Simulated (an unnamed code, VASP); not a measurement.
# GaP: VASP beside the unnamed code

One calculation is typed for both programs; each brings its own data sets. How far apart do they land? The cell is taken from a series of runs on this material, whose earlier steps may have relaxed, scaled, displaced or heated it; both programs get it as it stands.

Calculated with the unnamed code; plane waves, with VASP 6.6.1 beside it; HSE06.

### Step 1. The starting structure

It takes space group F-43m (No. 216, cubic). Conventional cell: a = 5.451 Å, b = 5.451 Å, c = 5.451 Å, α = 90.00°, β = 90.00°, γ = 90.00°. P has 4 Ga at 2.36 Å nearest. Nearest to Ga lie 4 P at 2.36 Å. Farther neighbours are not listed.

### Step 2. The unnamed code: single point, HSE06

The unnamed code runs on its default PAW (the set named soft_2) files.

A single point takes one fixed geometry, so differences don't come from the geometry; what else differs is listed under the comparison.

Input file input.yaml:

```yaml
crystal:
  lattice:
    - [3.8544390642, 0.0, 0.0]
    - [0.0, 5.451, 0.0]
    - [0.0, 0.0, 3.8544390642]
  atoms:
    - { symbol: P, position: [0.0, 0.0, 0.0] }
    - { symbol: Ga, position: [0.5, 0.25, 0.0] }
    - { symbol: P, position: [0.5, 0.5, 0.4999999988] }
    - { symbol: Ga, position: [0.0, 0.75, 0.4999999988] }
hamiltonian:
  xc: hse06
  pseudopotentials: { kind: paw, frozen_core: stored }
kpoints:
  mp_grid: { grid: [6, 4, 6] }
scf:
  occupations: { method: fixed }
  convergence: { dr2_threshold: 1.0e-09 }
output:
  eigenvalues: true
checkpoint:
  write: hse06.b.run
  compress: false
  write_wavefunctions: false
```

The run is started by

```console
$ dft run input.yaml --threads 4 --pin off --max-ram 8192MiB --backend cpu --events-out ev --progress --plain --runs-dir out
```

Numbers of over 12 decimals in the logs are rounded to 6 here.

Log:

```text
Engine: dft, aarch64-unknown-linux-gnu
Pseudopotentials: kind: paw
Pseudopotential: P, paw, valence charge 5, recommended cutoff 420 eV (normal), P.paw
Pseudopotential: Ga, paw, valence charge 13, recommended cutoff 420 eV (normal), Ga.paw
Functional definition: HSE06
  parameter a = 0.25
  parameter omega = 0.11/bohr
  exchange = pbe_x - a*pbe_x_sr(omega) + a*exact_x_sr(omega)
  correlation = pbe_c
davidson cushion auto → on  (no smearing: the cushion is to keep the highest requested band from converging to the state above it; pin scf.eigensolver.cushion to override)
Crystal: 4 atoms, lattice volume = 80.984 Å³
Basis set: ecut = 420 eV, 1539 PW (Γ)
Bands: 22, of which v1, the nominal top of the filled ones, is band 18 counted from 1 (17 counted from 0)
Symmetry: 16 space group operations
Space group: F-43m (ITA 216), of the structure as read, at distance tolerance 4.3e-5 Å
k-points: 30 of 144 (time reversal used)
Non-local potential: P, projectors of the file, l = 0: 2, l = 1: 2, l = 2: 2
Non-local potential: Ga, projectors of the file, l = 0: 2, l = 1: 2, l = 2: 3, l = 3: 1
PAW form: soft (Blöchl's): semilocal exchange-correlation on the pseudo side does not see the compensation charge
PAW frozen core: P, as the file was generated: the input asks for it (`frozen_core: stored`)
PAW frozen core: Ga, as the file was generated: the input asks for it (`frozen_core: stored`)
PAW one-centre angular grid: P, 110 points (default); XC on 64 Gauss nodes
PAW one-centre angular grid: Ga, 590 points (default); XC on 64 Gauss nodes
Initial density: superposition of atomic densities (neutral atoms: chi_scale 0, normalization atom), corrected by the library's trained network
Initial wavefunctions: pseudopotential atomic-orbital guess
Functional: x = pbe(κ = 0.804, μ = 0.219515), c = pbe(β = 0.066725), warm-up for x = pbe(κ = 0.804, μ = 0.219515) + 0.25 (exact − pbe) at short range (hse, ω = 0.207870 Å⁻¹), c = pbe(β = 0.066725); HSE06 as pw.x's `hse` composes it (authors' and Libxc's form: `xc: wpbeh`)
SCF iter   1: F=—  HF=-9079.087955 eV  |F-HF|=—  |Δ(HF+E_count)|=         —  Δρ=1.44e-3  dr2=2.41e-3  ethr=1.77e-3  ⟨swp⟩=8.0  Hψ=3087  notcnv=0
preconditioner: auto → none  [insulator: Δε(μ)=1.631 eV  Ē_g=13.928 eV  n_scr=20 (ndim 8)  ℏωp=24.8 eV  f_vac=0.013]
iter 2 solved again at ethr=3.52e-7 eV; its pass at ethr=6.69e-6 eV (dr2=1.27e-4 eV) is discarded
SCF iter   2: F=-9079.089624 eV  HF=-9079.089497 eV  |F-HF|=1.28e-4  |Δ(HF+E_count)|=   1.54e-3  Δρ=3.98e-4  dr2=1.27e-4  ethr=3.52e-7  ⟨swp⟩=2.3  Hψ=3988  notcnv=0  defer=2
SCF 1 stopped early in 2 iterations: F = -9079.089624 eV  dr2 = 1.27e-4
  greatest PAW one-centre occupation: 0.994 electrons in one spin orbital (limit 2), on the Ga atom at site 3 (counted from 0), in its partial waves of l = 2
Initial density: handed on by an earlier stage of this run
Initial wavefunctions: those handed on with the density
Functional: x = pbe(κ = 0.804, μ = 0.219515) + 0.25 (exact − pbe) at short range (hse, ω = 0.207870 Å⁻¹), c = pbe(β = 0.066725); HSE06 as pw.x's `hse` composes it (authors' and Libxc's form: `xc: wpbeh`)
Exchange kernel: α = 0.2500, screened, ω = 0.2079 Å⁻¹, Wigner–Seitz truncation, v(0) = 1046.5610 eV·Å³, q-mesh 6×4×6, nearest image of the exchange supercell L = 21.80 Å, pair-density grid 18×24×18, without the augmentation charges, whose exchange is taken in its separable form by FFT convolution over the k-point mesh (sized by the pseudopotential files, 25×40×25 at the most), smooth part of the exact exchange by density-matrix convolution
Frozen-core exchange: fock
SCF iter   1: F=—  HF=-9081.227581 eV  |F-HF|=—  |Δ(HF+E_count)|=         —  Δρ=1.28e-2  dr2=5.33e-2  ethr=3.53e-6  ⟨swp⟩=6.9  Hψ=3548  notcnv=0
preconditioner: auto → none  [insulator: Δε(μ)=2.266 eV  Ē_g=16.616 eV  n_scr=20 (ndim 8)  ℏωp=24.8 eV  f_vac=0.010]
SCF iter   2: F=—  HF=-9081.200418 eV  |F-HF|=—  |Δ(HF+E_count)|=   2.72e-2  Δρ=2.52e-3  dr2=4.89e-3  ethr=3.53e-6  ⟨swp⟩=4.1  Hψ=2786  notcnv=0
SCF iter   3: F=—  HF=-9081.214914 eV  |F-HF|=—  |Δ(HF+E_count)|=   1.45e-2  Δρ=3.23e-3  dr2=3.12e-3  ethr=3.53e-6  ⟨swp⟩=4.0  Hψ=2592  notcnv=0
SCF iter   4: F=—  HF=-9081.214560 eV  |F-HF|=—  |Δ(HF+E_count)|=   3.54e-4  Δρ=1.16e-3  dr2=5.48e-4  ethr=3.53e-6  ⟨swp⟩=3.0  Hψ=1772  notcnv=0
SCF iter   5: F=—  HF=-9081.214577 eV  |F-HF|=—  |Δ(HF+E_count)|=   1.67e-5  Δρ=1.23e-4  dr2=3.55e-5  ethr=9.78e-7  ⟨swp⟩=2.9  Hψ=1519  notcnv=0
SCF iter   6: F=—  HF=-9081.215010 eV  |F-HF|=—  |Δ(HF+E_count)|=   4.34e-4  Δρ=2.22e-4  dr2=1.85e-5  ethr=2.04e-8  ⟨swp⟩=4.6  Hψ=2819  notcnv=0
SCF iter   7: F=-9081.214995 eV  HF=-9081.214995 eV  |F-HF|=4.38e-8  |Δ(HF+E_count)|=   1.58e-5  Δρ=1.52e-5  dr2=3.39e-7  ethr=2.04e-8  ⟨swp⟩=4.0  Hψ=2428  notcnv=0
SCF 2 stopped early in 7 iterations: F = -9081.214995 eV  dr2 = 3.39e-7
  greatest PAW one-centre occupation: 0.995 electrons in one spin orbital (limit 2), on the Ga atom at site 3 (counted from 0), in its partial waves of l = 2
hybrid outer 1: dexx = +1.770e-2 eV, tail = 6.08e-5 eV
Exchange kernel: α = 0.2500, screened, ω = 0.2079 Å⁻¹, Wigner–Seitz truncation, v(0) = 1046.5610 eV·Å³, q-mesh 6×4×6, nearest image of the exchange supercell L = 21.80 Å, pair-density grid 18×24×18, without the augmentation charges, whose exchange is taken in its separable form by FFT convolution over the k-point mesh (sized by the pseudopotential files, 25×40×25 at the most), smooth part of the exact exchange by density-matrix convolution
Frozen-core exchange: fock
SCF iter   1: F=—  HF=-9081.214616 eV  |F-HF|=—  |Δ(HF+E_count)|=         —  Δρ=5.29e-5  dr2=4.29e-6  ethr=8.45e-7  ⟨swp⟩=3.1  Hψ=1591  notcnv=0
preconditioner: auto → none  [insulator: Δε(μ)=2.288 eV  Ē_g=16.432 eV  n_scr=20 (ndim 8)  ℏωp=24.8 eV  f_vac=0.009]
iter 2 solved again at ethr=3.24e-10 eV; its pass at ethr=8.41e-9 eV (dr2=1.17e-7 eV) is discarded
SCF iter   2: F=—  HF=-9081.214616 eV  |F-HF|=—  |Δ(HF+E_count)|=   9.60e-8  Δρ=1.55e-5  dr2=4.35e-7  ethr=3.24e-10  ⟨swp⟩=2.4  Hψ=3744  notcnv=0
SCF iter   3: F=—  HF=-9081.214618 eV  |F-HF|=—  |Δ(HF+E_count)|=   1.78e-6  Δρ=1.21e-5  dr2=1.67e-7  ethr=3.19e-10  ⟨swp⟩=4.5  Hψ=2374  notcnv=0  defer=5
SCF iter   4: F=—  HF=-9081.214618 eV  |F-HF|=—  |Δ(HF+E_count)|=   3.71e-8  Δρ=2.09e-6  dr2=3.21e-8  ethr=3.19e-10  ⟨swp⟩=3.0  Hψ=1814  notcnv=0
SCF iter   5: F=—  HF=-9081.214618 eV  |F-HF|=—  |Δ(HF+E_count)|=   1.43e-7  Δρ=2.51e-6  dr2=1.07e-8  ethr=5.29e-12  ⟨swp⟩=4.9  Hψ=2766  notcnv=0  defer=13
SCF iter   6: F=-9081.214618 eV  HF=-9081.214618 eV  |F-HF|=1.82e-11  |Δ(HF+E_count)|=   3.58e-9  Δρ=1.38e-7  dr2=5.56e-10  ethr=5.29e-12  ⟨swp⟩=4.1  Hψ=2258  notcnv=0
SCF 3 converged in 6 iterations: F = -9081.214618 eV  dr2 = 5.56e-10
hybrid outer 2: dexx = +2.058e-6 eV, tail = 3.05e-8 eV, Δε = 2.75e-3 eV (about 7.38e-5 eV left of the loop's levels)
the search or the solves at the SCF's close seem to have found levels that the self-consistency loop had missed (the run counts 2). By its estimate they hold under 1e-12 electrons; where the run keeps them, the occupations were computed again with them
hybrid SCF converged: 2 outer / 13 inner (+2 warm-up), last move |dexx| = 2.06e-6 eV, tail = 3.05e-8 eV
Stability not checked: this state was not tested for a lower state beside it, because the functional holds exact exchange (a hybrid, or Hartree-Fock), whose exchange loop this test does not read (fock_operator; see scf.lower_state_search)
Free energy (F): -9081.214618 eV
Frozen-core exchange: fock
Harris-Foulkes:  -9081.214618 eV  (|F-HF|=1.82e-11)
Internal energy: -9081.214618 eV  (E = F + TS)
E sigma→0 (E₀):  -9081.214618 eV
Fermi energy:    6.643687 eV
--- Per-component energies (eV) ---
  E_band       = -191.613795
  E_kinetic    = 370.715071
  E_local      = -4410.432219  (includes V_loc(G=0)·N_el)
  E_nonlocal   = 922.394357
  E_hartree    = 2045.157975
  E_xc         = -211.358604
  E_vxc        = -191.733687  (∫ρ·V_xc dr)
  E_exx        = -112.544320  (= α·E_x^exact, valence–valence)
  E_paw        = -5060.097589  (= ΣΔE_a)
  E_vpaw       = -747.784240  (= ΣTr[D̂ρ^β])
  E_aug_tail   = -0.000209  (compensation charges beyond the density's cutoff)
  E_ewald      = -2625.049080
  E_smearing   = -0.000000  (= −TS)
  E_closure    = -0.000000  (closes the sum)
  Σ components = -9081.214618   (vs F -9081.214618, Δ=0.00e0)
--- Band table (eV; the first three rows and the last of 30) ---
  k-point 0: bands = [... 14 lower, 3.7154, 6.6406, 6.6406, 6.6437, 8.9340, 9.2087, 9.4276, 11.4122]
  k-point 1: bands = [... 14 lower, 3.9307, 4.9097, 5.9425, 6.5211, 9.2816, 10.3160, 10.8377, 11.5132]
  k-point 2: bands = [... 14 lower, 2.5883, 4.4208, 4.5274, 6.0901, 9.9174, 10.8412, 12.2308, 12.3820]
  k-point 29: bands = [... 14 lower, 2.7446, 2.7446, 2.9497, 2.9497, 12.1474, 12.1474, 12.6148, 12.6148]
```

Elapsed: 16 s, on 4 threads of Arm Neoverse V2, shared host; peak memory 2.4 GiB.

### Step 3. VASP: single point, HSE06

The same cell, functional and mesh now go to VASP, with its own data sets.

Lines of VASP's logs that name or quote its potential files are left out.

The run reads the wave functions of an earlier VASP run, which isn't shown here.

Input file INCAR:

```
SYSTEM = GaP
PREC = Accurate
ENCUT = 400
EDIFF = 1E-06
NELM = 100
ISMEAR = 0
SIGMA = 0.01
LREAL = .FALSE.
ALGO = Normal
LHFCALC = .TRUE.
AEXX = 0.25
GGA = PE
HFSCREEN = 0.208
LASPH = .TRUE.
NBANDS = 24
PRECFOCK = Fast
LORBIT = 11
LWAVE = .FALSE.
LCHARG = .FALSE.
KPAR = 8
ISIF = 2
```

Input file POSCAR:

```
GaP
1.0
    3.8544390642      0.0000000000      0.0000000000
    0.0000000000      5.4510000000      0.0000000000
    0.0000000000      0.0000000000      3.8544390642
P Ga
2 2
Direct
    0.0000000000      0.0000000000      0.0000000000
    0.5000000000      0.5000000000      0.4999999988
    0.5000000000      0.2500000000      0.0000000000
    0.0000000000      0.7500000000      0.4999999988
```

Input file KPOINTS:

```
Automatic mesh
0
Gamma
6 4 6
0 0 0
```

The projector-augmented-wave data sets are P and Ga_d (PBE family, release 64).

The run is started by

```console
$ mpirun -np 8 vasp_std
```

Log:

```text
[banner, memory and clock lines left out]
running    8 mpi-ranks, on    1 nodes
 distrk:  each k-point on    1 cores,    8 groups
 distr:  one band on    1 cores,    1 groups

 POSCAR found type information on POSCAR P Ga
 POSCAR found :  2 types and       4 ions
|                                                                             |
|           W    W    AA    RRRRR   N    N  II  N    N   GGGG   !!!           |
|           W    W   A  A   R    R  NN   N  II  NN   N  G    G  !!!           |
|           W    W  A    A  R    R  N N  N  II  N N  N  G       !!!           |
|           W WW W  AAAAAA  RRRRR   N  N N  II  N  N N  G  GGG   !            |
|           WW  WW  A    A  R   R   N   NN  II  N   NN  G    G                |
|           W    W  A    A  R    R  N    N  II  N    N   GGGG   !!!           |
|                                                                             |
|     For optimal performance we recommend to set                             |
|       NCORE = 2 up to number-of-cores-per-socket                            |
|     NCORE specifies how many cores store one orbital (NPAR=cpu/NCORE).      |
|     This setting can greatly improve the performance of VASP for DFT.       |
|     The default, NCORE=1 might be grossly inefficient on modern             |
|     multi-core architectures or massively parallel machines. Do your        |
|     Unfortunately you need to use the default for GW and RPA                |
|     calculations (for HF NCORE is supported but not extensively tested      |
|     yet).                                                                   |
|                                                                             |

 LDA part: xc-table for (Slater+PW92), standard interpolation
 found WAVECAR, reading the header
 POSCAR, INCAR and KPOINTS ok, starting setup
 FFT: planning ... GRIDC
 FFT: planning ... GRID_SOFT
 FFT: planning ... GRID
 reading WAVECAR
 the WAVECAR file was read successfully
 initial charge from wavefunction
 entering main loop
       N       E                     dE             d eps       ncg     rms          rms(c)
DAV:   1    -0.215763288929E+02   -0.21576E+02   -0.12183E+00  1976   0.208E+01    0.134E+00
DAV:   2    -0.215737187075E+02    0.26102E-02   -0.18086E-01  1952   0.518E+00    0.156E+00
DAV:   3    -0.215713010839E+02    0.24176E-02   -0.18111E-02  2040   0.178E+00    0.106E+00
DAV:   4    -0.215708561501E+02    0.44493E-03   -0.28629E-03  1928   0.499E-01    0.616E-01
DAV:   5    -0.215706598311E+02    0.19632E-03   -0.21028E-04  1784   0.114E-01    0.353E-01
DAV:   6    -0.215705976360E+02    0.62195E-04   -0.45485E-05  1704   0.503E-02    0.202E-01
DAV:   7    -0.215705743992E+02    0.23237E-04   -0.86811E-06  1440   0.233E-02    0.114E-01
DAV:   8    -0.215705660862E+02    0.83130E-05   -0.28025E-06  1496   0.132E-02    0.629E-02
DAV:   9    -0.215705628863E+02    0.31998E-05   -0.11042E-06  1064   0.775E-03    0.344E-02
DAV:  10    -0.215705616117E+02    0.12746E-05   -0.49301E-07   888   0.580E-03    0.184E-02
DAV:  11    -0.215705610211E+02    0.59057E-06   -0.23331E-07   880   0.397E-03
   1 F= -.21570561E+02 E0= -.21570561E+02  d E =-.110545E-15
```

From OUTCAR (step 3):

```text
ion  position               nearest neighbor table
   1  0.000  0.000  0.000-   4 2.36   3 2.36   3 2.36   4 2.36
   2  0.500  0.500  0.500-   3 2.36   4 2.36   4 2.36   3 2.36
   3  0.500  0.250  0.000-   2 2.36   1 2.36   1 2.36   2 2.36
   4  0.000  0.750  0.500-   1 2.36   2 2.36   2 2.36   1 2.36

  LATTYP: Found a simple tetragonal cell.
 ALAT       =     3.8544390642
 C/A-ratio  =     1.4142135624

 Subroutine GETGRP returns: Found  8 space group operations
 (whereof  8 operations were pure point group operations)

The static configuration has the point symmetry D_2d.

 Found     30 irreducible k-points:

   k-points           NKPTS =     30   k-points in BZ     NKDIM =    144   number of bands    NBANDS=     24

   dimension x,y,z NGX =    28 NGY =   36 NGZ =   28
   dimension x,y,z NGXF=    56 NGYF=   72 NGZF=   56

   ENCUT  =  400.0 eV  29.40 Ry    5.42 a.u.   6.29  8.89  6.29*2*pi/ulx,y,z

   NELECT =      36.0000    total number of electrons

 k-points in reciprocal lattice and weights: Automatic mesh
   0.00000000  0.00000000  0.00000000       0.007
   0.16666667  0.00000000  0.00000000       0.028
   0.33333333  0.00000000  0.00000000       0.028
   0.50000000  0.00000000  0.00000000       0.014
   0.00000000  0.25000000  0.00000000       0.014
   0.16666667  0.25000000  0.00000000       0.056
   0.33333333  0.25000000  0.00000000       0.056
   0.50000000  0.25000000  0.00000000       0.028
   0.00000000  0.50000000  0.00000000       0.007
[...]
0.50000000  0.25000000  0.50000000       0.014
   0.50000000  0.50000000  0.50000000       0.007

  exchange ACFDT corr.  =         0.00000000  see jH, gK, PRB 81, 115126

 average (electrostatic) potential at core
       1 -79.8868       2 -79.8868       3 -58.3662       4 -58.3662

 E-fermi :   4.2651

 k-point     1 :       0.0000    0.0000    0.0000
  band No.  band energies     occupation
    ...
     14       1.2862      2.00000
     15       1.2862      2.00000
     16       4.2104      2.00000
     17       4.2104      2.00000
     18       4.2135      2.00000
     19       6.5037      0.00000
     20       6.7743      0.00000
     21       6.9985      0.00000
     22       8.9810      0.00000
     23       8.9810      0.00000
    ...

 k-point     2 :       0.1667    0.0000    0.0000
  band No.  band energies     occupation
    ...
     14       0.3934      2.00000
     15       1.5013      2.00000
     16       2.4794      2.00000
     17       3.5122      2.00000
     18       4.0911      2.00000
     19       6.8499      0.00000
     20       7.8861      0.00000
     21       8.4074      0.00000
     22       9.0836      0.00000
     23       9.2305      0.00000
    ...

 k-point     3 :       0.3333    0.0000    0.0000
  band No.  band energies     occupation
    ...
     14      -0.1838      2.00000
     15       0.1583      2.00000
     16       1.9907      2.00000
     17       2.0977      2.00000
     18       3.6600      2.00000
     19       7.4861      0.00000
     20       8.4101      0.00000
     21       9.8036      0.00000
     22       9.9535      0.00000
     23      11.0520      0.00000
    ...

  Total        0.1610014      0.1031754      0.1610014      0.0000000      0.0000000      0.0000000
  in kB        3.1852366      2.0412116      3.1852366      0.0000000      0.0000000      0.0000000
  external PRESSURE =       2.8038950 kB  Pullay stress =       0.0000000 kB

  energy-cutoff  :      400.00
  volume of cell :       80.98
      direct lattice vectors                 reciprocal lattice vectors
     3.854439064  0.000000000  0.000000000     0.259441123  0.000000000  0.000000000
     0.000000000  5.451000000  0.000000000     0.000000000  0.183452578  0.000000000
     0.000000000  0.000000000  3.854439064     0.000000000  0.000000000  0.259441123

 POSITION                                       TOTAL-FORCE (eV/Angst)
 -----------------------------------------------------------------------------------
      0.00000      0.00000      0.00000        -0.000000     -0.000000      0.000000
      1.92722      2.72550      1.92722        -0.000000     -0.000000      0.000000
      1.92722      1.36275      0.00000         0.000000     -0.000000      0.000000
      0.00000      4.08825      1.92722        -0.000000      0.000000     -0.000000
 -----------------------------------------------------------------------------------
    total drift:                               -0.000002      0.000002      0.000014

  FREE ENERGIE OF THE ION-ELECTRON SYSTEM (eV)
  ---------------------------------------------------
  free  energy   TOTEN  =       -21.5705610211 eV

  energy  without entropy=      -21.5705610211  energy(sigma->0) =      -21.57056102

 total charge
# of ion       s       p       d       tot
------------------------------------------
    1        1.014   1.547   0.000   2.561
    2        1.014   1.547   0.000   2.561
    3        0.826   0.850  10.029  11.705
    4        0.826   0.850  10.029  11.705
--------------------------------------------------
tot          3.679   4.793  20.058  28.530

[... 3 further parts left out ...]
```

The run ends at a pressure of 0.28 GPa.

### Step 4. Side by side

Known differences besides the potentials themselves: exact exchange at q = 0 is treated differently, which shows on coarse meshes; fixed occupations in the unnamed code, narrow Gaussian smearing in VASP; the cutoff is 420 eV in the unnamed code and 400 eV in VASP; VASP takes a coarser grid for exact exchange (PRECFOCK = Fast). Total energies have different zeros and are not compared.

Both answers:

```csv
quantity,unnamed code,VASP,difference
gap on the k mesh (eV),2.289,2.289,0.000
```

A gap on the mesh is an upper bound, since the band edges may lie between its points.

### Step 5. Outcome

| Item | Value |
| --- | --- |
| difference in gap on the k mesh (single point, HSE06) | 5.0e-5 eV |

**Reading.** The difference in gap on the k mesh is 5.0e-5 eV (single point, HSE06), within the 0.08 eV picked in this series as the mark of a large difference. How closely two codes agree says nothing of how well the functional describes the real material.

[Lines on the potential files, build, host, timing and source positions are cut from VASP's logs without a mark.]

[Logs are printed without paths, hosts, clocks, repeated set-up lines and the standing remarks that a program may print on its own settings, such as how far it seeks lower states.]

[Hosts, paths, dates, database ids (printed as entryN), source tags and the programs' standing remarks are cut or masked in the printed files.]

[VASP runs that did not converge can be left out without a line of their own.]
